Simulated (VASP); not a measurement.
Calculation: PBE GGA, VASP's PBE PAW potentials (set 64) (plane waves; VASP 6.6.1).

A VASP calculation is set up with these files.

### POSCAR
```
Li2S
1
   -0.0000000000     2.8548365998     2.8548365998
    2.8548365998     0.0000000000     2.8548365998
    2.8548365998     2.8548365998    -0.0000000000
Li S
2 1
Direct
  0.2500000000   0.2500000000   0.2500000000
  0.7500000000   0.7500000000   0.7500000000
  0.0000000000   0.0000000000   1.0000000000
```

INCAR:
```
ALGO  =  Normal
CSHIFT  =  0.1
EDIFF  =  1E-7
ENCUT  =  520
GGA  =  PE
ISMEAR  =  0
LASPH  =  .TRUE.
LCHARG  =  .FALSE.
LOPTICS  =  .TRUE.
LREAL  =  .FALSE.
LWAVE  =  .FALSE.
NBANDS  =  30
NEDOS  =  1001
NELM  =  100
PREC  =  Accurate
SIGMA  =  0.01
SYSTEM  =  Li2S
```

### KPOINTS
```
kpoints
0
G
  9 9 9
```

POTCAR, in this order: Li_sv S (PBE.64 set). Program: vasp_std.

Q: Predict the energy per atom (σ→0).

A: 
```json
{
  "energy per atom (σ→0)": "-3999 meV/atom"
}
```

File OSZICAR:
```
...
DAV:   9    -0.119956377741E+02    0.97956E-03   -0.11745E-03  2492   0.937E-02    0.304E-01
DAV:  10    -0.119960074252E+02   -0.36965E-03   -0.29789E-04  2436   0.493E-02    0.238E-02
DAV:  11    -0.119960242615E+02   -0.16836E-04   -0.14079E-05  2822   0.136E-02    0.759E-03
DAV:  12    -0.119960300006E+02   -0.57391E-05   -0.49989E-06  2418   0.634E-03    0.144E-02
DAV:  13    -0.119960295555E+02    0.44509E-06   -0.24093E-07  2582   0.210E-03    0.202E-03
DAV:  14    -0.119960294589E+02    0.96566E-07   -0.37954E-08  2766   0.782E-04
   1 F= -.11996029E+02 E0= -.11996029E+02  d E =-.551569E-41
 imaginary and real dielectric function
```

The compound is Li2S in the antifluorite structure. It was relaxed first.
